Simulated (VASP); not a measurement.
Consider the following.

```
CELL_PARAMETERS angstrom
     11.56740     0.00000     0.00000
      0.00000    11.56740     0.00000
      0.00000     0.00000    11.56740
ATOMIC_POSITIONS crystal
  Ge 0.50000 0.00000 0.00000
  Ge 0.62500 0.12500 0.12500
  Ge 0.75000 0.25000 0.00000
  Ge 0.87500 0.37500 0.12500
  Ge 0.75000 0.00000 0.25000
  Ge 0.87500 0.12500 0.37500
  Ge 0.00000 0.00000 0.00000
  Ge 0.12500 0.12500 0.12500
  Ge 0.25000 0.25000 0.00000
  Ge 0.37500 0.37500 0.12500
  Ge 0.50000 0.50000 0.00000
  Ge 0.62500 0.62500 0.12500
  Ge 0.75000 0.75000 0.00000
  Ge 0.87500 0.87500 0.12500
  Ge 0.25000 0.00000 0.25000
  Ge 0.37500 0.12500 0.37500
  Ge 0.50123 0.24952 0.25419
  Ge 0.74850 0.49731 0.25163
  Ge 0.87500 0.62500 0.37500
  Ge 0.50000 0.00000 0.50000
  Ge 0.62500 0.12500 0.62500
  Ge 0.74964 0.25018 0.50163
  Ge 0.87500 0.37500 0.62500
  Ge 0.75000 0.00000 0.75000
  Ge 0.87500 0.12500 0.87500
  Ge 0.00000 0.50000 0.00000
  Ge 0.12500 0.62500 0.12500
  Ge 0.25000 0.75000 0.00000
  Ge 0.37500 0.87500 0.12500
  Ge 0.00000 0.25000 0.25000
  Ge 0.12500 0.37500 0.37500
  Ge 0.25000 0.50000 0.25000
  Ge 0.37500 0.62500 0.37500
  Ge 0.50000 0.75000 0.25000
  Ge 0.62500 0.87500 0.37500
  Ge 0.00000 0.00000 0.50000
  Ge 0.12500 0.12500 0.62500
  Ge 0.25000 0.25000 0.50000
  Ge 0.37500 0.37500 0.62500
  Ge 0.62500 0.62500 0.62500
  Ge 0.75000 0.75000 0.50000
  Ge 0.87500 0.87500 0.62500
  Ge 0.25000 0.00000 0.75000
  Ge 0.37500 0.12500 0.87500
  Ge 0.50000 0.25000 0.75000
  Ge 0.62500 0.37500 0.87500
  Ge 0.75000 0.50000 0.75000
  Ge 0.87500 0.62500 0.87500
  Ge 0.00000 0.75000 0.25000
  Ge 0.12500 0.87500 0.37500
  Ge 0.00000 0.50000 0.50000
  Ge 0.12500 0.62500 0.62500
  Ge 0.25000 0.75000 0.50000
  Ge 0.37500 0.87500 0.62500
  Ge 0.00000 0.25000 0.75000
  Ge 0.12500 0.37500 0.87500
  Ge 0.25000 0.50000 0.75000
  Ge 0.37500 0.62500 0.87500
  Ge 0.50000 0.75000 0.75000
  Ge 0.62500 0.87500 0.87500
  Ge 0.00000 0.75000 0.75000
  Ge 0.12500 0.87500 0.87500
  P  0.49668 0.49744 0.49881
```
Cell charge -1.

Level of theory: PBE GGA, VASP's PBE PAW potentials (set 64) (plane waves; VASP). Numerical set-up: PREC = Normal, LREAL = Auto, ISYM = 0, NELECT = 254.0, EDIFF = 1E-5, 400 eV cut-off, 1×1×1 Γ-centred mesh, Gaussian smearing of 0.050 eV, potentials Ge P.

The cell is charged, with a uniform compensating background. The supercell is sampled at Γ alone, which is coarse: total energies, pressure and levels can be off, energies of defects by several tenths of an eV.

Problem. The ions are relaxed. What does this cell relax into?

Solution. 
```
CELL_PARAMETERS angstrom
     11.56740     0.00000     0.00000
      0.00000    11.56740     0.00000
      0.00000     0.00000    11.56740
ATOMIC_POSITIONS crystal
  Ge 0.49688 0.00163 0.00171
  Ge 0.62687 0.12522 0.12534
  Ge 0.75110 0.24867 0.99890
  Ge 0.87460 0.37288 0.12524
  Ge 0.75106 0.99883 0.24885
  Ge 0.87476 0.12508 0.37301
  Ge 0.00122 0.99862 0.99897
  Ge 0.12682 0.12370 0.12393
  Ge 0.25141 0.24930 0.00112
  Ge 0.38003 0.37389 0.12804
  Ge 0.50103 0.49888 0.00022
  Ge 0.62610 0.61983 0.12805
  Ge 0.75055 0.74850 0.00112
  Ge 0.87607 0.87314 0.12391
  Ge 0.25146 0.00093 0.24955
  Ge 0.38011 0.12782 0.37400
  Ge 0.51204 0.25647 0.25645
  Ge 0.74359 0.48784 0.25655
  Ge 0.87212 0.61981 0.37405
  Ge 0.50101 0.00002 0.49915
  Ge 0.62620 0.12774 0.62004
  Ge 0.74380 0.25612 0.48812
  Ge 0.87218 0.37374 0.62008
  Ge 0.75060 0.00082 0.74881
  Ge 0.87623 0.12357 0.87342
  Ge 0.99824 0.50295 0.00170
  Ge 0.12765 0.62295 0.12740
  Ge 0.24879 0.75107 0.00231
  Ge 0.37692 0.87215 0.12735
  Ge 0.00099 0.24872 0.24876
  Ge 0.12602 0.37283 0.37298
  Ge 0.25327 0.49838 0.25374
  Ge 0.37682 0.62311 0.38266
  Ge 0.50152 0.74654 0.25368
  Ge 0.62694 0.87381 0.37306
  Ge 0.99835 0.00149 0.50309
  Ge 0.12774 0.12720 0.62310
  Ge 0.25328 0.25343 0.49835
  Ge 0.37679 0.38239 0.62309
  Ge 0.61728 0.62301 0.62316
  Ge 0.74627 0.74646 0.49844
  Ge 0.87260 0.87214 0.62307
  Ge 0.24870 0.00216 0.75137
  Ge 0.37695 0.12731 0.87227
  Ge 0.50160 0.25351 0.74652
  Ge 0.62696 0.37291 0.87382
  Ge 0.74632 0.49831 0.74655
  Ge 0.87252 0.62294 0.87229
  Ge 0.99890 0.74852 0.24940
  Ge 0.12390 0.87591 0.37515
  Ge 0.99993 0.49883 0.49915
  Ge 0.12272 0.62545 0.62567
  Ge 0.24745 0.75248 0.50387
  Ge 0.37438 0.87727 0.62566
  Ge 0.99900 0.24917 0.74882
  Ge 0.12396 0.37499 0.87617
  Ge 0.24749 0.50360 0.75260
  Ge 0.37448 0.62538 0.87738
  Ge 0.49613 0.75240 0.75256
  Ge 0.62471 0.87586 0.87616
  Ge 0.99768 0.75113 0.75128
  Ge 0.12629 0.87355 0.87379
  P  0.49371 0.50612 0.50622
```
Cell charge -1.

Problem. How much energy does the relaxation gain?

Solution. The energy (σ→0) changes by -4.7 meV/atom, in 19 ionic steps.

The cell is a supercell with a defect, built from Ge (diamond): P_Ge-vac_Ge, charge -1. The run is not spin-polarised, so no state with unpaired spins was tried.
